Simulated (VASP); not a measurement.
The system is Be3Rh.

```
CELL_PARAMETERS angstrom
4.25450 0.00000 0.00000
0.00000 4.25450 0.00000
0.00000 0.00000 4.25450
ATOMIC_POSITIONS crystal
Be 0.25000 0.00000 0.50000
Be 0.50000 0.75000 0.00000
Be 0.75000 0.00000 0.50000
Be 0.50000 0.25000 0.00000
Be 0.00000 0.50000 0.75000
Be 0.00000 0.50000 0.25000
Rh 0.00000 0.00000 0.00000
Rh 0.50000 0.50000 0.50000
```

The cell was built by a generator and needn't be a form met in nature.

Base run:

- Program: VASP 6.6.1
- Functional: r2SCAN
- Potentials or basis: VASP PAW PBE potentials, release 64 (Be, Rh_pv)
- Cutoff: 520 eV
- k mesh: 5 × 5 × 5
- Occupations: fermi-dirac, width 0.1 eV
- Spin: no spin polarisation

Its results: band gap on the k mesh none (metal or under the smearing width); pressure 1.8 GPa.

Problem. The run is repeated on the same cell with these changes: k mesh from 5 × 5 × 5 to 4 × 4 × 4; further incar settings from ALGO = Normal; EDIFF = 1e-06; NBANDS = 31 to ALGO = Normal; EDIFF = 1e-07; NBANDS = 31. What comes out?

Solution. Band gap on the k mesh none (metal or under the smearing width); pressure 1.4 GPa.

Caveats: some runs use coarse meshes; the PAW data sets were made with another functional, which shifts forces and pressure a little.

Time and hardware: of two timed runs behind this (r2SCAN single point; inputs of 8 atoms), the shorter took 44 s of wall time and the longer 45 s, on one MPI rank of Intel Xeon 6975P-C (Granite Rapids). Launch command: `mpirun -np 1 vasp_std > vasp.out`. The hosts were shared with other jobs, which can slow a run.
